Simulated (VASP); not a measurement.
# S on Cd(0001): which site?, part 2 of 3

Which site of Cd(0001) does S prefer, and what does it do to the work function?

VASP 6.6.1, plane waves and PAW; the level of theory is named at each step.

So far. Step 6 (Relaxing the atoms): Energy at zero smearing: -31.34176 eV. Step 7 (Relaxing the adsorbate, site ontop): The run ended after 46 ionic steps, 3.150 eV below its first step, once the forces on the free atoms met EDIFFG = -0.03.

## (8) Potential and states with the adsorbate, site ontop

A static run like the clean slab's shows how the vacuum level shifts, by charge transfer, by any dipole of the adsorbate and by the slab's own rearrangement.

Contents of INCAR:

```
SYSTEM = Cd12S
PREC = Normal
ENCUT = 320
EDIFF = 1E-06
NELM = 120
ISMEAR = 1
SIGMA = 0.15
LREAL = Auto
ALGO = Fast
GGA = RP
NBANDS = 93
LORBIT = 11
LWAVE = .FALSE.
LCHARG = .FALSE.
KPAR = 4
IDIPOL = 3
LDIPOL = .TRUE.
DIPOL = 0.5 0.5 0.531
LVHAR = .TRUE.
LVACPOTAV = .TRUE.
NEDOS = 1500
```

Contents of POSCAR:

```
Cd12S
1.0
    6.1193625834      0.0000000000      0.0000000000
    3.0596812917      5.2995234522      0.0000000000
    0.0000000000      0.0000000000     20.8655268963
Cd S
12 1
Selective dynamics
Direct
    0.0000000000      0.0000000000      0.3594445500  F F F
    0.5000000000      0.0000000000      0.3594445500  F F F
    0.0000000000      0.5000000000      0.3594445500  F F F
    0.5000000000      0.5000000000      0.3594445500  F F F
    0.8311848047      0.3376303807      0.4953882881  T T T
    0.3333333300      0.3333333300      0.5481199359  T T T
    0.8311848047      0.8311848047      0.4953882881  T T T
    0.3376303807      0.8311848047      0.4953882881  T T T
    0.0000000000      0.0000000000      0.6122903594  T T T
    0.5007000056      0.9985999888      0.6945301376  T T T
    0.9985999888      0.5007000056      0.6945301376  T T T
    0.5007000056      0.5007000056      0.6945301376  T T T
    0.0000000000      0.0000000000      0.7343746022  T T T
```

Contents of KPOINTS:

```
Automatic mesh
0
Gamma
6 6 1
0 0 0
```

Potentials, in the order of the species: Cd and S (PBE family, release 64).

The run is started by

```console
$ mpirun -np 4 vasp_std
```

Run time: 69 s. Hardware: 4 MPI ranks of AMD EPYC 7R43, shared host; peak memory 1.2 GiB.

This step gave:

```yaml
electronic_cycles: 21
fermi_energy: -0.8662 eV
dipole_moment: 0, 0, 0.1055 e·Å
vacuum_levels: 3.293, 2.701 eV
work_functions_of_the_upper_and_lower_face: 4.159, 3.567 eV
```

Zero at the Fermi level. Table of planar average of the electrostatic potential by height:

height (Å), planar average of the electrostatic potential (eV) and a bar from the least value:
```
      0.0       4.17 ##############################
      0.5       3.92 #############################
      1.0       3.58 ############################
      1.5       3.58 ############################
      2.0       3.58 ############################
      2.5       3.58 ############################
      3.0       3.58 ############################
      3.5       3.58 ############################
      4.0       3.57 ############################
      4.5       3.55 ############################
      5.0       3.48 ############################
      5.5       3.25 ###########################
      6.0       2.48 #########################
      6.5      -0.18 #################
      7.0      -4.44 #####
      7.5      -6.25 
      8.0      -4.55 #####
      8.5      -0.40 #################
      9.0       1.54 ######################
      9.5      -0.61 ################
     10.0      -3.56 ########
     10.5      -4.82 ####
     11.0      -3.78 #######
     11.5      -1.09 ###############
     12.0      -0.26 #################
     12.5       0.10 ##################
     13.0       0.03 ##################
     13.5      -1.10 ###############
     14.0      -3.14 #########
     14.5      -4.57 #####
     15.0      -6.19 
     15.5      -3.59 ########
     16.0       1.59 #######################
     16.5       3.56 ############################
     17.0       4.02 ##############################
     17.5       4.13 ##############################
     18.0       4.16 ##############################
     18.5       4.16 ##############################
     19.0       4.17 ##############################
     19.5       4.17 ##############################
     20.0       4.17 ##############################
     20.5       4.17 ##############################
```

Density of states in the PAW spheres, an atom over height of the layer and energy from the Fermi level.

Ten even steps from '_' (-0.02 states/eV) to '@' (0.87 states/eV), each cell a mean:
```
....::..::::
........::::
..........::
::::::::..==
..........**
........::%%
........::%%
::::--....++
........__::
......::..@@
......::..%%
::::::::..==
............
::..__::::::
....__......
............
..__......__
....__..____
____________
__..________
____________
____________
```
Columns: height of the layer (Å) from 7.5 to 15.3 (not evenly spaced); rows upwards: energy from the Fermi level (eV) from -7.9 to 0.5.

Force by atom:

| atom | x (eV/Å) | y (eV/Å) | z (eV/Å) | size |
| --- | --- | --- | --- | --- |
| Cd1 | 0.0000 | 0.0000 | 0.0848 | 0.0848 |
| Cd2 | 0.0000 | 0.0850 | -0.0347 | 0.0918 |
| Cd3 | 0.0736 | -0.0425 | -0.0347 | 0.0918 |
| Cd4 | -0.0736 | -0.0425 | -0.0347 | 0.0918 |
| Cd5 | 0.0000 | 0.0051 | 0.0164 | 0.0172 |
| Cd6 | 0.0000 | 0.0000 | 0.0284 | 0.0284 |
| Cd7 | -0.0045 | -0.0026 | 0.0164 | 0.0172 |
| Cd8 | 0.0045 | -0.0026 | 0.0164 | 0.0172 |
| Cd9 | 0.0000 | 0.0000 | -0.0079 | 0.0079 |
| Cd10 | 0.0000 | -0.0252 | -0.0137 | 0.0287 |
| Cd11 | -0.0218 | 0.0126 | -0.0137 | 0.0287 |
| Cd12 | 0.0218 | 0.0126 | -0.0137 | 0.0287 |
| S13 | 0.0000 | 0.0000 | -0.0092 | 0.0092 |

The map of layer states is cut here 0.5 eV above the Fermi level, so it leaves out the states above that.

At the end the adsorbate's closest contact with the slab is S-Cd at 2.55 Å, nearly straight above the slab's atom, and its lowest atom lies 0.83 Å above the highest atom of the slab.

The vacuum level lies 4.16 eV above the Fermi level at the upper face; the two faces differ by 0.59 eV, the step that the slab's dipole of 0.106 e·Å makes.

VASP counts the dipole in electrons times Å, so a positive number points the physical dipole along −c.

The program found no field-free point at its default tolerance, but its printed level agrees with the flat part of the planar average.

On this mesh the fine structure of the density of states is sampling noise, and high empty states may be cut by the number of bands.

## (9) Relaxing the adsorbate, site bridge

Contents of INCAR:

```
SYSTEM = Cd12S
PREC = Normal
ENCUT = 320
EDIFF = 1E-05
NELM = 120
ISMEAR = 1
SIGMA = 0.15
LREAL = Auto
ALGO = Fast
GGA = RP
NBANDS = 93
LORBIT = 11
LWAVE = .FALSE.
LCHARG = .FALSE.
KPAR = 4
IBRION = 2
NSW = 50
ISIF = 2
EDIFFG = -0.03
POTIM = 0.4
MAXMIX = 40
IDIPOL = 3
LDIPOL = .TRUE.
DIPOL = 0.5 0.5 0.519
```

Contents of POSCAR:

```
Cd12S
1.0
    6.1193625834      0.0000000000      0.0000000000
    3.0596812917      5.2995234522      0.0000000000
    0.0000000000      0.0000000000     20.8655268963
Cd S
12 1
Selective dynamics
Direct
    0.0000000000      0.0000000000      0.3594445500  F F F
    0.5000000000      0.0000000000      0.3594445500  F F F
    0.0000000000      0.5000000000      0.3594445500  F F F
    0.5000000000      0.5000000000      0.3594445500  F F F
    0.8333333300      0.3333333300      0.5016713400  T T T
    0.3333333300      0.3333333300      0.5016713400  T T T
    0.8333333300      0.8333333300      0.5016713400  T T T
    0.3333333300      0.8333333300      0.5016713400  T T T
    0.0000000000      0.0000000000      0.6461360000  T T T
    0.5000000000      0.0000000000      0.6461360000  T T T
    0.0000000000      0.5000000000      0.6461360000  T T T
    0.5000000000      0.5000000000      0.6461360000  T T T
    0.2500000000      0.0000000000      0.7132323100  T T T
```

KPOINTS is that of step 8.

The run is started by

```console
$ mpirun -np 4 vasp_std
```

It took 40 min on 4 MPI ranks; peak memory 2 GiB.

The steps of the relaxation (22 of 46):

| step | energy less that of the first step (eV) | largest force (eV/Å) |
| --- | --- | --- |
| 1 | 0.0000 | 9.7275 |
| 3 | -2.3874 | 0.5836 |
| 5 | -2.3905 | 0.4425 |
| 7 | -2.4410 | 0.3099 |
| 10 | -2.4532 | 0.2735 |
| 12 | -2.4917 | 0.4242 |
| 14 | -2.5017 | 1.4395 |
| 16 | -2.5898 | 0.6865 |
| 18 | -2.6044 | 0.4688 |
| 20 | -2.6165 | 0.7162 |
| 22 | -2.6601 | 0.6050 |
| 25 | -2.7177 | 0.5757 |
| 27 | -2.7749 | 0.5056 |
| 29 | -2.8097 | 0.3025 |
| 31 | -2.8190 | 0.2717 |
| 33 | -2.8401 | 0.1831 |
| 35 | -2.8493 | 0.1820 |
| 37 | -2.8632 | 0.1028 |
| 40 | -2.8636 | 0.0840 |
| 42 | -2.8664 | 0.1057 |
| 44 | -2.8688 | 0.0564 |
| 46 | -2.8701 | 0.0335 |

The atoms that moved most (Å):

| atom | dx | dy | dz | length |
| --- | --- | --- | --- | --- |
| S13 | 0.000 | -0.634 | 0.408 | 0.754 |
| Cd12 | 0.000 | -0.159 | 0.612 | 0.633 |
| Cd11 | 0.000 | 0.050 | -0.432 | 0.435 |
| Cd9 | -0.069 | 0.101 | -0.101 | 0.159 |
| Cd10 | 0.069 | 0.101 | -0.101 | 0.159 |
| Cd5 | -0.013 | 0.075 | -0.076 | 0.108 |
| Cd6 | 0.013 | 0.075 | -0.076 | 0.108 |
| Cd7 | 0.000 | 0.091 | -0.044 | 0.101 |

The relaxed structure:

```xyz
13
Lattice="6.1194 0.0000 0.0000 3.0597 5.2995 0.0000 0.0000 0.0000 20.8655" Properties=species:S:1:pos:R:3
Cd    0.0000    0.0000    7.5000
Cd    3.0597    0.0000    7.5000
Cd    1.5298    2.6498    7.5000
Cd    4.5895    2.6498    7.5000
Cd    6.1060    1.8415   10.3917
Cd    3.0731    1.8415   10.3917
Cd    7.6492    4.5071   10.4231
Cd    4.5895    4.5003   10.5110
Cd   -0.0690    0.1013   13.3811
Cd    3.1287    0.1013   13.3811
Cd    1.5298    2.6999   13.0503
Cd    4.5895    2.4912   14.0943
S     1.5298   -0.6340   15.2897
```

The stop cut the electronic loop of the last step short, so that step is set aside; the step before it may be unsound too where the loop had begun to diverge.

The run met its time limit with a largest force of 0.03 eV/Å at its last finished step, short of the threshold. The session accepts it under a looser, picked bar, without proof that a minimum is near.

## (10) Potential and states with the adsorbate, site bridge, largest residual force so far 0.033

Contents of INCAR:

```
SYSTEM = Cd12S
PREC = Normal
ENCUT = 320
EDIFF = 1E-06
NELM = 120
ISMEAR = 1
SIGMA = 0.15
LREAL = Auto
ALGO = Fast
GGA = RP
NBANDS = 93
LORBIT = 11
LWAVE = .FALSE.
LCHARG = .FALSE.
KPAR = 4
IDIPOL = 3
LDIPOL = .TRUE.
DIPOL = 0.5 0.5 0.519
LVHAR = .TRUE.
LVACPOTAV = .TRUE.
NEDOS = 1500
```

Contents of POSCAR:

```
Cd12S
1.0
    6.1193625834      0.0000000000      0.0000000000
    3.0596812917      5.2995234522      0.0000000000
    0.0000000000      0.0000000000     20.8655268963
Cd S
12 1
Selective dynamics
Direct
    0.0000000000      0.0000000000      0.3594445500  F F F
    0.5000000000      0.0000000000      0.3594445500  F F F
    0.0000000000      0.5000000000      0.3594445500  F F F
    0.5000000000      0.5000000000      0.3594445500  F F F
    0.8240725146      0.3474787971      0.4980318967  T T T
    0.3284486783      0.3474787971      0.4980318967  T T T
    0.8247603187      0.8504793525      0.4995388440  T T T
    0.3254059406      0.8491881089      0.5037492063  T T T
    0.9791696852      0.0191165348      0.6413035292  T T T
    0.5017137800      0.0191165348      0.6413035292  T T T
    0.9952651306      0.5094697388      0.6254477021  T T T
    0.5149600813      0.4700798374      0.6754827657  T T T
    0.3098190906      0.8803618189      0.7327742814  T T T
```

KPOINTS is that of step 9.

The run is started by

```console
$ mpirun -np 4 vasp_std
```

Run time: 3.1 min. Hardware: 4 MPI ranks; peak memory 1.6 GiB.

The adsorbate has slid 0.63 Å off the bridge site, so these numbers belong to another place.

The map of layer states is cut here 0.5 eV above the Fermi level, so it leaves out the states above that.

At the end the adsorbate's closest contact with the slab is S-Cd at 2.48 Å, 2.17 Å to the side of the slab's atom, and its lowest atom lies 1.20 Å above the highest atom of the slab.

The vacuum level lies 4.92 eV above the Fermi level at the upper face; the two faces differ by 1.25 eV, the step that the slab's dipole of 0.223 e·Å makes.

VASP counts the dipole in electrons times Å, so a positive number points the physical dipole along −c.

The program found no field-free point at its default tolerance, but its printed level agrees with the flat part of the planar average.

On this mesh the fine structure of the density of states is sampling noise, and high empty states may be cut by the number of bands.

## (11) Relaxing the adsorbate, site fcc, largest residual force so far 0.033

Contents of INCAR:

```
SYSTEM = Cd12S
PREC = Normal
ENCUT = 320
EDIFF = 1E-05
NELM = 120
ISMEAR = 1
SIGMA = 0.15
LREAL = Auto
ALGO = Fast
GGA = RP
NBANDS = 93
LORBIT = 11
LWAVE = .FALSE.
LCHARG = .FALSE.
KPAR = 4
IBRION = 2
NSW = 50
ISIF = 2
EDIFFG = -0.03
POTIM = 0.4
MAXMIX = 40
IDIPOL = 3
LDIPOL = .TRUE.
DIPOL = 0.5 0.5 0.518
```

Contents of POSCAR:

```
Cd12S
1.0
    6.1193625834      0.0000000000      0.0000000000
    3.0596812917      5.2995234522      0.0000000000
    0.0000000000      0.0000000000     20.8655268963
Cd S
12 1
Selective dynamics
Direct
    0.0000000000      0.0000000000      0.3594445500  F F F
    0.5000000000      0.0000000000      0.3594445500  F F F
    0.0000000000      0.5000000000      0.3594445500  F F F
    0.5000000000      0.5000000000      0.3594445500  F F F
    0.8333333300      0.3333333300      0.5016713400  T T T
    0.3333333300      0.3333333300      0.5016713400  T T T
    0.8333333300      0.8333333300      0.5016713400  T T T
    0.3333333300      0.8333333300      0.5016713400  T T T
    0.0000000000      0.0000000000      0.6461360000  T T T
    0.5000000000      0.0000000000      0.6461360000  T T T
    0.0000000000      0.5000000000      0.6461360000  T T T
    0.5000000000      0.5000000000      0.6461360000  T T T
    0.1666666700      0.1666666700      0.7012508300  T T T
```

KPOINTS is that of step 10.

The run is started by

```console
$ mpirun -np 4 vasp_std
```

Elapsed: 18 min, on 4 MPI ranks; peak memory 1.5 GiB.

Step by step (22 of 35):

| step | energy less that of the first step (eV) | largest force (eV/Å) |
| --- | --- | --- |
| 1 | 0.0000 | 10.3546 |
| 3 | -3.1405 | 1.1292 |
| 4 | -3.1428 | 0.9510 |
| 6 | -3.3460 | 0.3877 |
| 7 | -3.3591 | 0.2546 |
| 9 | -3.3707 | 0.2388 |
| 11 | -3.3876 | 0.2984 |
| 12 | -3.4066 | 0.2850 |
| 14 | -3.4809 | 0.1890 |
| 16 | -3.4857 | 0.1673 |
| 17 | -3.4860 | 0.1610 |
| 19 | -3.4912 | 0.0768 |
| 20 | -3.4912 | 0.0688 |
| 22 | -3.4931 | 0.0448 |
| 24 | -3.4931 | 0.0419 |
| 25 | -3.4941 | 0.0351 |
| 27 | -3.4966 | 0.1091 |
| 29 | -3.4989 | 0.0955 |
| 30 | -3.4993 | 0.0906 |
| 32 | -3.5016 | 0.0909 |
| 33 | -3.5021 | 0.0536 |
| 35 | -3.5028 | 0.0295 |

The atoms that moved most (Å):

| atom | dx | dy | dz | length |
| --- | --- | --- | --- | --- |
| S13 | 0.000 | 0.000 | 0.744 | 0.744 |
| Cd12 | 0.000 | 0.000 | -0.436 | 0.436 |
| Cd11 | 0.000 | 0.093 | 0.143 | 0.171 |
| Cd10 | 0.080 | -0.046 | 0.143 | 0.171 |
| Cd9 | -0.080 | -0.046 | 0.143 | 0.171 |
| Cd7 | 0.000 | 0.000 | -0.146 | 0.146 |
| Cd8 | 0.000 | 0.029 | 0.007 | 0.029 |
| Cd5 | 0.025 | -0.014 | 0.007 | 0.029 |

Final coordinates:

```
Cd S
1.0
     6.11936    0.00000    0.00000
     3.05968    5.29952    0.00000
     0.00000    0.00000   20.86553
Cd S
12 1
Direct
  0.00000 0.00000 0.35944
  0.50000 0.00000 0.35944
  0.00000 0.50000 0.35944
  0.50000 0.50000 0.35944
  0.83873 0.33064 0.50199
  0.33064 0.33064 0.50199
  0.83333 0.83333 0.49468
  0.33064 0.83873 0.50199
  0.99123 0.99123 0.65301
  0.51754 0.99123 0.65301
  0.99123 0.51754 0.65301
  0.50000 0.50000 0.62524
  0.16667 0.16667 0.73691
```

The run ended after 35 ionic steps, 3.503 eV below its first step, once the forces on the free atoms met EDIFFG = -0.03.

## (12) Potential and states with the adsorbate, site fcc, largest residual force so far 0.033

Contents of INCAR:

```
SYSTEM = Cd12S
PREC = Normal
ENCUT = 320
EDIFF = 1E-06
NELM = 120
ISMEAR = 1
SIGMA = 0.15
LREAL = Auto
ALGO = Fast
GGA = RP
NBANDS = 93
LORBIT = 11
LWAVE = .FALSE.
LCHARG = .FALSE.
KPAR = 4
IDIPOL = 3
LDIPOL = .TRUE.
DIPOL = 0.5 0.5 0.52
LVHAR = .TRUE.
LVACPOTAV = .TRUE.
NEDOS = 1500
```

Contents of POSCAR:

```
Cd12S
1.0
    6.1193625834      0.0000000000      0.0000000000
    3.0596812917      5.2995234522      0.0000000000
    0.0000000000      0.0000000000     20.8655268963
Cd S
12 1
Selective dynamics
Direct
    0.0000000000      0.0000000000      0.3594445500  F F F
    0.5000000000      0.0000000000      0.3594445500  F F F
    0.0000000000      0.5000000000      0.3594445500  F F F
    0.5000000000      0.5000000000      0.3594445500  F F F
    0.8387293777      0.3306353061      0.5019933191  T T T
    0.3306353061      0.3306353061      0.5019933191  T T T
    0.8333333300      0.8333333300      0.4946847067  T T T
    0.3306353061      0.8387293777      0.5019933191  T T T
    0.9912314469      0.9912314469      0.6530072042  T T T
    0.5175371062      0.9912314469      0.6530072042  T T T
    0.9912314469      0.5175371062      0.6530072042  T T T
    0.5000000000      0.5000000000      0.6252399259  T T T
    0.1666666700      0.1666666700      0.7369079160  T T T
```

KPOINTS is that of step 11.

The run is started by

```console
$ mpirun -np 4 vasp_std
```

Elapsed: 88 s, on 4 MPI ranks; peak memory 1.2 GiB; 5.8 min of CPU time.

The planar average of the electrostatic potential oscillates, so the rows of the table below give means over windows of 1 Å about each position, cut where the curve ends. Its maxima inside the range that stand out by 2 % of the span (Å: eV): 9.0: 1.58, 12.0: 1.68, 14.8: 0.161. Its minima: 7.5: -6.16, 10.4: -6.21, 13.5: -5.75, 15.3: -0.900.

Zero at the Fermi level. Table of planar average of the electrostatic potential by height; means over each step:

height (Å), planar average of the electrostatic potential (eV) and a bar from the least value:
```
        0       4.54 ############################
        1       3.69 ##########################
        2       3.66 #########################
        3       3.66 #########################
        4       3.65 #########################
        5       3.53 #########################
        6       2.25 #####################
        7      -3.94 #
        8      -4.04 #
        9       0.85 #################
       10      -4.36 
       11      -3.64 ##
       12       1.04 #################
       13      -3.79 ##
       14      -3.70 ##
       15      -0.41 #############
       16       2.53 ######################
       17       4.95 ##############################
       18       5.09 ##############################
       19       5.10 ##############################
       20       5.10 ##############################
```

The map of layer states is cut here 0.5 eV above the Fermi level, so it leaves out the states above that.

At the end the adsorbate's closest contact with the slab is S-Cd at 2.55 Å, 1.86 Å to the side of the slab's atom, and its lowest atom lies 1.75 Å above the highest atom of the slab.

The vacuum level lies 5.09 eV above the Fermi level at the upper face; the two faces differ by 1.45 eV, the step that the slab's dipole of 0.258 e·Å makes.

VASP counts the dipole in electrons times Å, so a positive number points the physical dipole along −c.

The program found no field-free point at its default tolerance, but its printed level agrees with the flat part of the planar average.

On this mesh the fine structure of the density of states is sampling noise, and high empty states may be cut by the number of bands.

(Part 2 of 3 ends here.)

[Lines on the potential files, build, host, timing and source positions are cut from VASP's logs without a mark.]

[Logs are printed without paths, hosts, clocks, repeated set-up lines and the standing remarks that a program may print on its own settings, such as how far it seeks lower states.]

[Hosts, paths, dates, database ids (printed as entryN), source tags and the programs' standing remarks are cut or masked in the printed files.]

[Runs that stopped without an error message from VASP are left out.]

[In band tables of VASP the shares of atoms and orbitals are scaled to a sum of 1 inside the atoms' spheres.]
